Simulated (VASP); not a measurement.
All values below come from PBE GGA, VASP's PBE PAW potentials (set 64) (plane waves; VASP).

VASP ran on this input.

**KPOINTS**
```
Automatic mesh
0
Gamma
  10 10 10
0 0 0
```

**POSCAR**
```
PbF2
1
    0.0000000000     2.9192010000     2.9192010000
    2.9192010000     0.0000000000     2.9192010000
    2.9192010000     2.9192010000     0.0000000000
Pb F
1 2
Direct
  0.0000000000   0.0000000000   0.0000000000
  0.7500000000   0.7500000000   0.7500000000
  0.2500000000   0.2500000000   0.2500000000
```

INCAR:
```
! general
SYSTEM  =PbF2
PREC    =Accurate
ENCUT   =400
LREAL   =.FALSE.
LASPH   =.TRUE.

! electronic loop
EDIFF   =1E-8
NELM    =100
ALGO    =Normal
LMAXMIX =4

! smearing
ISMEAR  =0
SIGMA   =0.01

! functional
GGA     =PE

! ions
IBRION  =8
NSW     =1
ISIF    =2

! output
LWAVE   =.FALSE.
LCHARG  =.FALSE.

! other
LEPSILON=.TRUE.
```

POTCAR, in this order: Pb_d F (PBE.64 set). Program: vasp_std.

The run wrote:

### OUTCAR
```
 ion  position               nearest neighbor table
   1  0.000  0.000  0.000-   2 2.53   2 2.53   2 2.53   2 2.53   3 2.53   3 2.53   3 2.53   3 2.53
  LATTYP: Found a face centered cubic cell.
 ALAT       =     5.8384020000
 Subroutine PRICEL returns:
 Original cell was already a primitive cell.
 Subroutine GETGRP returns: Found 48 space group operations
The static configuration has the point symmetry O_h .
The dynamic configuration has the point symmetry O_h .
 Subroutine INISYM returns: Found 48 space group operations
 Subroutine IBZKPT returns following result:
 Found     47 irreducible k-points:

 Following reciprocal coordinates:
            Coordinates               Weight
  0.000000  0.000000  0.000000      1.000000
  0.100000  0.000000  0.000000      8.000000
  0.200000  0.000000  0.000000      8.000000
  0.300000  0.000000  0.000000      8.000000
  0.400000  0.000000  0.000000      8.000000
  0.500000  0.000000  0.000000      4.000000
  0.100000  0.100000  0.000000      6.000000
  0.200000  0.100000  0.000000     24.000000
  0.300000  0.100000  0.000000     24.000000
  0.400000  0.100000  0.000000     24.000000
...
```

OSZICAR:
```
...
RMM:   9    -0.398466871413E+00   -0.64703E-08   -0.17907E-07  2271   0.312E-03
RMM:  10    -0.398466872840E+00   -0.14276E-08   -0.44805E-08  1820   0.143E-03
 Linear response to external field, progress :
  Direction:   1
       N       E                     dE             d eps       ncg     rms          rms(c)
RMM:   1    -0.353282229321E+00   -0.35328E+00   -0.14092E+00  6713   0.453E+00
RMM:   2    -0.370959213930E+00   -0.17677E-01   -0.19278E-02  6034   0.107E+00    0.115E+00
RMM:   3    -0.337234069754E+00    0.33725E-01   -0.28875E-02  5288   0.136E+00    0.565E-01
RMM:   4    -0.345322464692E+00   -0.80884E-02   -0.27219E-02  6058   0.117E+00    0.138E-01
RMM:   5    -0.351535893828E+00   -0.62134E-02   -0.13719E-03  5817   0.370E-01    0.259E-02
RMM:   6    -0.352689221085E+00   -0.11533E-02   -0.15857E-04  5593   0.157E-01    0.123E-02
RMM:   7    -0.352805351531E+00   -0.11613E-03   -0.47415E-05  5148   0.710E-02    0.186E-03
RMM:   8    -0.352919920667E+00   -0.11457E-03   -0.10097E-05  5826   0.344E-02    0.828E-04
RMM:   9    -0.352909654400E+00    0.10266E-04   -0.52450E-06  5841   0.174E-02    0.471E-04
RMM:  10    -0.352916738418E+00   -0.70840E-05   -0.63375E-07  6033   0.859E-03    0.153E-04
RMM:  11    -0.352916125225E+00    0.61319E-06   -0.54575E-07  6033   0.357E-03    0.839E-05
RMM:  12    -0.352915736290E+00    0.38894E-06    0.55244E-07  5483   0.151E-03    0.336E-05
RMM:  13    -0.352915949754E+00   -0.21346E-06   -0.35559E-07  4409   0.512E-04    0.235E-05
RMM:  14    -0.352915621532E+00    0.32822E-06    0.98990E-08  3908   0.223E-04    0.604E-06
 Linear response to external field, progress :
  Direction:   2
       N       E                     dE             d eps       ncg     rms          rms(c)
RMM:   1    -0.353295172328E+00   -0.35330E+00   -0.14093E+00  6731   0.453E+00
RMM:   2    -0.370961295687E+00   -0.17666E-01   -0.19302E-02  6034   0.107E+00    0.115E+00
RMM:   3    -0.337227733459E+00    0.33734E-01   -0.28872E-02  5291   0.136E+00    0.565E-01
RMM:   4    -0.345319305088E+00   -0.80916E-02   -0.27206E-02  6062   0.117E+00    0.138E-01
RMM:   5    -0.351535812123E+00   -0.62165E-02   -0.13726E-03  5819   0.369E-01    0.259E-02
RMM:   6    -0.352688981300E+00   -0.11532E-02   -0.15670E-04  5599   0.156E-01    0.123E-02
RMM:   7    -0.352805775519E+00   -0.11679E-03   -0.48695E-05  5147   0.705E-02    0.185E-03
RMM:   8    -0.352919792821E+00   -0.11402E-03   -0.91355E-06  5832   0.345E-02    0.825E-04
RMM:   9    -0.352909581186E+00    0.10212E-04   -0.53762E-06  5838   0.175E-02    0.468E-04
RMM:  10    -0.352916782052E+00   -0.72009E-05   -0.71179E-07  6027   0.859E-03    0.156E-04
RMM:  11    -0.352916131977E+00    0.65008E-06   -0.54787E-07  5998   0.357E-03    0.839E-05
RMM:  12    -0.352915709105E+00    0.42287E-06    0.56896E-07  5540   0.153E-03    0.338E-05
RMM:  13    -0.352915907057E+00   -0.19795E-06   -0.34317E-07  4445   0.508E-04    0.231E-05
RMM:  14    -0.352915610878E+00    0.29618E-06    0.95522E-08  3907   0.226E-04    0.481E-06
 Linear response to external field, progress :
  Direction:   3
       N       E                     dE             d eps       ncg     rms          rms(c)
RMM:   1    -0.353294759520E+00   -0.35329E+00   -0.14093E+00  6730   0.453E+00
RMM:   2    -0.370961296196E+00   -0.17667E-01   -0.19298E-02  6034   0.107E+00    0.115E+00
RMM:   3    -0.337227325670E+00    0.33734E-01   -0.28872E-02  5291   0.136E+00    0.565E-01
RMM:   4    -0.345319203679E+00   -0.80919E-02   -0.27206E-02  6062   0.117E+00    0.138E-01
RMM:   5    -0.351535784053E+00   -0.62166E-02   -0.13726E-03  5818   0.369E-01    0.259E-02
RMM:   6    -0.352688988021E+00   -0.11532E-02   -0.15671E-04  5598   0.156E-01    0.123E-02
RMM:   7    -0.352805765288E+00   -0.11678E-03   -0.48692E-05  5146   0.705E-02    0.185E-03
RMM:   8    -0.352919789836E+00   -0.11402E-03   -0.91390E-06  5830   0.345E-02    0.825E-04
RMM:   9    -0.352909580397E+00    0.10209E-04   -0.53759E-06  5840   0.175E-02    0.468E-04
RMM:  10    -0.352916778612E+00   -0.71982E-05   -0.71227E-07  6021   0.859E-03    0.156E-04
RMM:  11    -0.352916134593E+00    0.64402E-06   -0.54825E-07  5998   0.357E-03    0.838E-05
RMM:  12    -0.352915711409E+00    0.42318E-06    0.56927E-07  5544   0.153E-03    0.338E-05
RMM:  13    -0.352915902134E+00   -0.19073E-06   -0.34167E-07  4436   0.508E-04    0.230E-05
RMM:  14    -0.352915606532E+00    0.29560E-06    0.94605E-08  3918   0.226E-04    0.481E-06
 Linear response DOF=           2
 Linear response progress:
  Degree of freedom:   1/  2
       N       E                     dE             d eps       ncg     rms          rms(c)
RMM:   1    -0.329770078779E+00   -0.32977E+00   -0.22866E-01  5270   0.538E+00
RMM:   2    -0.331767311011E+00   -0.19972E-02   -0.10805E-02  5606   0.102E+00    0.528E-02
RMM:   3    -0.331430971501E+00    0.33634E-03   -0.10117E-03  5734   0.260E-01    0.306E-02
RMM:   4    -0.330624611930E+00    0.80636E-03   -0.11713E-04  5750   0.101E-01    0.683E-03
RMM:   5    -0.330715102779E+00   -0.90491E-04   -0.16011E-05  5623   0.367E-02    0.410E-03
RMM:   6    -0.330758336009E+00   -0.43233E-04   -0.34261E-06  5562   0.173E-02    0.108E-03
RMM:   7    -0.330764409182E+00   -0.60732E-05   -0.11241E-06  5509   0.835E-03    0.221E-04
RMM:   8    -0.330761376102E+00    0.30331E-05   -0.49033E-07  5850   0.461E-03    0.940E-05
RMM:   9    -0.330763206090E+00   -0.18300E-05   -0.16819E-07  5623   0.223E-03    0.592E-05
RMM:  10    -0.330762800483E+00    0.40561E-06   -0.81416E-08  5799   0.114E-03    0.203E-05
RMM:  11    -0.330762448803E+00    0.35168E-06   -0.39931E-08  5925   0.550E-04    0.668E-06
RMM:  12    -0.330762464107E+00   -0.15304E-07   -0.21734E-08  6070   0.275E-04    0.310E-06
RMM:  13    -0.330762446445E+00    0.17662E-07   -0.10148E-08  5867   0.126E-04    0.113E-06
RMM:  14    -0.330762426347E+00    0.20098E-07   -0.67103E-09  5223   0.574E-05    0.507E-07
RMM:  15    -0.330762422236E+00    0.41108E-08   -0.40572E-09  4559   0.278E-05    0.130E-07
 Linear response progress:
  Degree of freedom:   2/  2
       N       E                     dE             d eps       ncg     rms          rms(c)
RMM:   1    -0.544021359387E+00   -0.54402E+00    0.64365E-01 12546   0.459E+00
RMM:   2    -0.535290232660E+00    0.87311E-02   -0.18893E-02  8770   0.142E+00    0.812E-02
RMM:   3    -0.536949804075E+00   -0.16596E-02   -0.57438E-03  9759   0.717E-01    0.510E-02
RMM:   4    -0.538770561211E+00   -0.18208E-02   -0.13221E-03  9549   0.325E-01    0.136E-02
RMM:   5    -0.538926951179E+00   -0.15639E-03   -0.31498E-04 10577   0.154E-01    0.786E-03
RMM:   6    -0.538871584585E+00    0.55367E-04   -0.42307E-05  9510   0.555E-02    0.185E-03
RMM:   7    -0.538892422060E+00   -0.20837E-04   -0.72267E-06  9644   0.216E-02    0.696E-04
RMM:   8    -0.538904639525E+00   -0.12217E-04   -0.10258E-06  9970   0.845E-03    0.381E-04
RMM:   9    -0.538891707594E+00    0.12932E-04   -0.21618E-07  9767   0.365E-03    0.887E-05
RMM:  10    -0.538892700257E+00   -0.99266E-06   -0.31020E-08 10260   0.140E-03    0.713E-05
RMM:  11    -0.538893262853E+00   -0.56260E-06   -0.81132E-09 10356   0.639E-04    0.204E-05
RMM:  12    -0.538893486121E+00   -0.22327E-06   -0.11896E-09 10418   0.260E-04    0.541E-06
RMM:  13    -0.538893402347E+00    0.83774E-07   -0.13216E-11 10664   0.104E-04    0.153E-06
RMM:  14    -0.538893404494E+00   -0.21470E-08    0.27977E-11  9688   0.405E-05    0.823E-07
 Linear response finished
```

### OUTCAR
```
------------------------ aborting loop because EDIFF is reached ----------------------------------------

 HEAD OF MICROSCOPIC STATIC DIELECTRIC TENSOR (INDEPENDENT PARTICLE, excluding Hartree and local field effects)
 ------------------------------------------------------
           3.701597    -0.000000     0.000000
          -0.000000     3.701597    -0.000000
           0.000000    -0.000000     3.701597
 ------------------------------------------------------

 MACROSCOPIC STATIC DIELECTRIC TENSOR (including local field effects in DFT)
 ------------------------------------------------------
           3.353962     0.000000    -0.000000
          -0.000000     3.353962     0.000000
           0.000000     0.000000     3.353962
 ------------------------------------------------------

 PIEZOELECTRIC TENSOR (including local field effects)  for field in x, y, z        (e  Angst)
          XX          YY          ZZ          XY          YZ          ZX
  --------------------------------------------------------------------------------
  x     0.00000     0.00000     0.00000     0.00000     0.00000     0.00000
  y     0.00000     0.00000     0.00000     0.00000     0.00000     0.00000
  z     0.00000     0.00000     0.00000     0.00000     0.00000     0.00000

 PIEZOELECTRIC TENSOR (including local field effects)  for field in x, y, z        (C/m^2)
          XX          YY          ZZ          XY          YZ          ZX
  --------------------------------------------------------------------------------
  x     0.00000     0.00000     0.00000     0.00000     0.00000     0.00000
  y     0.00000     0.00000     0.00000     0.00000     0.00000     0.00000
  z     0.00000     0.00000     0.00000     0.00000     0.00000     0.00000

 BORN EFFECTIVE CHARGES (including local field effects) (in |e|, cummulative output)
 ---------------------------------------------------------------------------------
 ion    1
    1     3.22202     0.00000     0.00000
    2     0.00000     3.22202     0.00000
    3     0.00000     0.00000     3.22202
 ion    2
    1    -1.61101     0.00000     0.00000
    2     0.00000    -1.61101     0.00000
    3     0.00000     0.00000    -1.61101
 ion    3
    1    -1.61101     0.00000     0.00000
    2     0.00000    -1.61101     0.00000
    3     0.00000     0.00000    -1.61101

   1 f  =    8.029525 THz    50.450996 2PiTHz  267.836139 cm-1    33.207434 meV
             X         Y         Z           dx          dy          dz
      0.000000  0.000000  0.000000    -0.000000   -0.000000   -0.000000
      4.378801  4.378801  4.378801    -0.078540   -0.702731   -0.000000
      1.459601  1.459601  1.459601     0.078540    0.702731    0.000000

   2 f  =    8.029525 THz    50.450996 2PiTHz  267.836139 cm-1    33.207434 meV
             X         Y         Z           dx          dy          dz
      0.000000  0.000000  0.000000     0.000000   -0.000000   -0.000000
      4.378801  4.378801  4.378801    -0.702731    0.078540    0.000000
      1.459601  1.459601  1.459601     0.702731   -0.078540   -0.000000

   3 f  =    8.029525 THz    50.450996 2PiTHz  267.836139 cm-1    33.207434 meV
             X         Y         Z           dx          dy          dz
      0.000000  0.000000  0.000000     0.000000    0.000000   -0.000000
      4.378801  4.378801  4.378801     0.000000    0.000000   -0.707107
      1.459601  1.459601  1.459601    -0.000000   -0.000000    0.707107

   4 f  =    4.238944 THz    26.634068 2PiTHz  141.395936 cm-1    17.530854 meV
             X         Y         Z           dx          dy          dz
      0.000000  0.000000  0.000000    -0.020908   -0.042212   -0.400058
      4.378801  4.378801  4.378801     0.033592    0.067821    0.642759
      1.459601  1.459601  1.459601     0.033592    0.067821    0.642759

   5 f  =    4.238944 THz    26.634068 2PiTHz  141.395936 cm-1    17.530854 meV
             X         Y         Z           dx          dy          dz
      0.000000  0.000000  0.000000    -0.157975   -0.367556    0.047039
      4.378801  4.378801  4.378801     0.253812    0.590538   -0.075576
      1.459601  1.459601  1.459601     0.253812    0.590538   -0.075576

   6 f  =    4.238944 THz    26.634068 2PiTHz  141.395936 cm-1    17.530854 meV
             X         Y         Z           dx          dy          dz
      0.000000  0.000000  0.000000    -0.369963    0.159333    0.002523
      4.378801  4.378801  4.378801     0.594406   -0.255994   -0.004054
      1.459601  1.459601  1.459601     0.594406   -0.255994   -0.004054

   7 f/i=    0.042380 THz     0.266284 2PiTHz    1.413659 cm-1     0.175271 meV
             X         Y         Z           dx          dy          dz
      0.000000  0.000000  0.000000    -0.265507    0.145542    0.863746
      4.378801  4.378801  4.378801    -0.082627    0.045293    0.268801
      1.459601  1.459601  1.459601    -0.082627    0.045293    0.268801

   8 f/i=    0.042380 THz     0.266284 2PiTHz    1.413659 cm-1     0.175271 meV
             X         Y         Z           dx          dy          dz
      0.000000  0.000000  0.000000     0.760110   -0.410237    0.302775
      4.378801  4.378801  4.378801     0.236549   -0.127667    0.094225
      1.459601  1.459601  1.459601     0.236549   -0.127667    0.094225

   9 f/i=    0.042380 THz     0.266284 2PiTHz    1.413659 cm-1     0.175271 meV
             X         Y         Z           dx          dy          dz
      0.000000  0.000000  0.000000     0.435285    0.805144   -0.001866
      4.378801  4.378801  4.378801     0.135463    0.250564   -0.000581
      1.459601  1.459601  1.459601     0.135463    0.250564   -0.000581

 MACROSCOPIC STATIC DIELECTRIC TENSOR IONIC CONTRIBUTION
 ------------------------------------------------------
          15.551258    -0.000000    -0.000000
          -0.000000    15.551258    -0.000000
          -0.000000    -0.000000    15.551258
 ------------------------------------------------------

 ELASTIC MODULI CONTR FROM IONIC RELAXATION (kBar)
 Direction    XX          YY          ZZ          XY          YZ          ZX
 --------------------------------------------------------------------------------
 XX          -0.0000      0.0000      0.0000      0.0000     -0.0000      0.0000
...
```
(Selected blocks of OUTCAR.)

At this cut-off the stress carries a Pulay error, which pulls relaxed volumes low.

The structure comes from a computed database's PbF2 entry; how it stands against other phases isn't given here. The cell was not relaxed at this level. The run is one of a series of settings (EDIFF = 1E-8, IBRION = 8, LEPSILON = .TRUE., NSW = 1 against the base run), some of them coarse on purpose.
